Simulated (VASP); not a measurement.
An input for the unnamed code (written as the equivalent of a VASP run, and not itself run):

Unnamed-code input:
```yaml
crystal:
  lattice:
    - [4.0855697, 0.0000000, 0.0000000]
    - [-2.0427848, 3.5382071, 0.0000000]
    - [0.0000000, 0.0000000, 22.8114150]
  atoms:
    - { symbol: In, position: [0.6666670, 0.3333330, 0.4381059] }
    - { symbol: In, position: [0.6666670, 0.3333330, 0.5618941] }
    - { symbol: Se, position: [0.3333330, 0.6666670, 0.3820621] }
    - { symbol: Se, position: [0.3333330, 0.6666670, 0.6179379] }
kpoints:
  mp_grid: { grid: [6, 6, 1] }
hamiltonian:
  xc: pbe
  pseudopotentials: { kind: paw }
scf:
  occupations: { method: gaussian, width: 0.05 }
  max_iter: 100
output: { forces: true, stress: true, eigenvalues: true }
```

### Question
Write the VASP files for the same calculation (PBE).

### Answer
One answer among several that fit: 
**INCAR**
```
SYSTEM  =  InSe
PREC  =  Accurate; ENCUT  =  400; LREAL  =  .FALSE.
LASPH  =  .TRUE.
EDIFF  =  1E-6; NELM  =  100; ALGO  =  Normal
LMAXMIX  =  4
ISMEAR  =  0; SIGMA  =  0.05
GGA  =  PE
LWAVE  =  .FALSE.; LCHARG  =  .TRUE.
```

### KPOINTS
```
Automatic mesh
0
Gamma
6 6 1
0 0 0
```

POSCAR:
```
InSe
1
    4.0855696906    -0.0000000000     0.0000000000
   -2.0427848453     3.5382071118    -0.0000000000
    0.0000000000    -0.0000000000    22.8114149620
In Se
2 2
Direct
  0.6666670000   0.3333330000   0.4381059066
  0.6666670000   0.3333330000   0.5618940934
  0.3333330000   0.6666670000   0.3820621408
  0.3333330000   0.6666670000   0.6179378592
```

POTCAR, in this order: In_d Se (PBE.64 set). Program: vasp_std.

What does not carry over: each code has its own PAW files, so the cut-off isn't converted (ENCUT is set for VASP's; basis.ecutwfc is left out, and the unnamed code then takes the one that its files recommend); the unnamed code stops its SCF on the density residual and VASP on the energy change (EDIFF).

The cell is a sheet with vacuum, built from a generated structure.
